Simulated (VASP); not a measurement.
Computed with revPBE GGA, VASP's PBE PAW potentials (set 64) (plane waves; VASP).

VASP input:

INCAR:
```
ENCUT = 520
GGA = RE
LREAL = .FALSE.   ! projection in real space or not
PREC = Accurate
EDIFF = 1E-7   ! SCF stop (eV)
ALGO = Normal
SIGMA = 0.1   ! width (eV)
ISMEAR = 1   ! Methfessel-Paxton
LWAVE = .FALSE.
LCHARG = .FALSE.
SYSTEM = ZrN
ISIF = 2
LASPH = .TRUE.
LMAXMIX = 4   ! l cut-off of mixed one-centre charges
NELM = 100
```

**POSCAR**
```
ZrN
1
    0.0000000000     2.3292989878     2.3292989878
    2.3292989878     0.0000000000     2.3292989878
    2.3292989878     2.3292989878     0.0000000000
Zr N
1 1
Direct
  0.0000000000   0.0000000000   0.0000000000
  0.5000000000   0.5000000000   0.5000000000
```

File KPOINTS:
```
kpoints
0
G
 14 14 14
```

POTCAR, in this order: Zr_sv N (PBE.64 set). Program: vasp_std.

Output

### OSZICAR
```
       N       E                     dE             d eps       ncg     rms          rms(c)
DAV:   1     0.131091944654E+03    0.13109E+03   -0.95084E+03  2504   0.140E+03
DAV:   2    -0.158801471663E+02   -0.14697E+03   -0.13990E+03  2956   0.366E+02
DAV:   3    -0.227210667797E+02   -0.68409E+01   -0.67630E+01  3444   0.774E+01
DAV:   4    -0.229973337064E+02   -0.27627E+00   -0.27607E+00  3408   0.143E+01
DAV:   5    -0.230023702187E+02   -0.50365E-02   -0.50358E-02  3384   0.180E+00    0.199E+01
DAV:   6    -0.196524354158E+02    0.33499E+01   -0.17994E+01  3076   0.330E+01    0.816E+00
DAV:   7    -0.195740060711E+02    0.78429E-01   -0.12290E+00  3240   0.869E+00    0.554E+00
DAV:   8    -0.195595558147E+02    0.14450E-01   -0.23824E-01  2944   0.443E+00    0.974E-01
DAV:   9    -0.195528768664E+02    0.66789E-02   -0.62374E-02  3236   0.161E+00    0.440E-01
DAV:  10    -0.195525716936E+02    0.30517E-03   -0.46270E-03  2916   0.758E-01    0.203E-01
DAV:  11    -0.195525504902E+02    0.21203E-04   -0.40837E-04  2884   0.223E-01    0.377E-02
DAV:  12    -0.195525470269E+02    0.34633E-05   -0.80814E-06  3460   0.290E-02    0.553E-03
DAV:  13    -0.195525471814E+02   -0.15451E-06   -0.65428E-07  3076   0.705E-03    0.241E-03
DAV:  14    -0.195525470293E+02    0.15208E-06   -0.83220E-08  1620   0.276E-03    0.303E-04
DAV:  15    -0.195525470015E+02    0.27789E-07   -0.17668E-08  1560   0.137E-03
   1 F= -.19552547E+02 E0= -.19552181E+02  d E =-.109824E-02
```

OUTCAR:
```
------------------------ aborting loop because EDIFF is reached ----------------------------------------
  FORCE on cell =-STRESS in cart. coord.  units (eV):
  Direction    XX          YY          ZZ          XY          YZ          ZX
  --------------------------------------------------------------------------------------
  Total       -1.0425925     -1.0425925     -1.0425925      0.0000000      0.0000000      0.0000000
  in kB      -66.0875233    -66.0875233    -66.0875233      0.0000000      0.0000000      0.0000000
  external PRESSURE =     -66.0875233 kB  Pullay stress =       0.0000000 kB
  volume of cell :       25.28
      direct lattice vectors                 reciprocal lattice vectors
     0.000000000  2.329298988  2.329298988    -0.214656857  0.214656857  0.214656857
     2.329298988  0.000000000  2.329298988     0.214656857 -0.214656857  0.214656857
     2.329298988  2.329298988  0.000000000     0.214656857  0.214656857 -0.214656857
  FREE ENERGIE OF THE ION-ELECTRON SYSTEM (eV)
  ---------------------------------------------------
  free  energy   TOTEN  =       -19.5525470015 eV

  energy  without entropy=      -19.5514487661  energy(sigma->0) =      -19.55218092
```
(Selected blocks of OUTCAR.)

OUTCAR:
```
 val. band max:       11.4481611718   @ k =   0.5000   0.2143   0.0000

 cond. band min:      11.4624087075   @ k =   0.3571   0.1429   0.0714


 Fermi energy:        11.4529811519

 k-point     1 :       0.0000    0.0000    0.0000
  band No.  band energies     occupation
      1     -38.3213      2.00000
      2     -15.9849      2.00000
      3     -15.9849      2.00000
      4     -15.9849      2.00000
      5      -4.6796      2.00000
      6       8.8473      2.00000
      7       8.8473      2.00000
      8       8.8473      2.00000
      9      11.0602      2.00000
     10      11.0602      2.00000
     11      11.0602      2.00000
     12      12.9098     -0.00000

 k-point     2 :       0.0714    0.0000    0.0000
  band No.  band energies     occupation
      1     -38.3157      2.00000
      2     -16.0377      2.00000
      3     -15.9890      2.00000
      4     -15.9890      2.00000
      5      -4.5873      2.00000
      6       8.4153      2.00000
      7       8.5654      2.00000
      8       8.5654      2.00000
      9      11.2043      2.00246
     10      11.2074      2.00281
     11      11.2074      2.00281
     12      13.2661     -0.00000

 k-point     3 :       0.1429    0.0000    0.0000
  band No.  band energies     occupation
      1     -38.3002      2.00000
      2     -16.1825      2.00000
      3     -16.0004      2.00000
      4     -16.0004      2.00000
      5      -4.3288      2.00000
      6       7.4885      2.00000
      7       7.9592      2.00000
      8       7.9592      2.00000
      9      11.4627      0.83707
     10      11.5807     -0.07013
     11      11.5807     -0.07013
     12      14.1459      0.00000

 k-point     4 :       0.2143    0.0000    0.0000
  band No.  band energies     occupation
      1     -38.2776      2.00000
      2     -16.3843      2.00000
      3     -16.0168      2.00000
      4     -16.0168      2.00000
      5      -3.9514      2.00000
      6       6.4592      2.00000
...
```

The compound is ZrN in the rock salt structure. This cell is one point of a volume scan, at 1.03 of the reference volume. The electron count is odd and the run is not spin-polarised, which forces a metal.
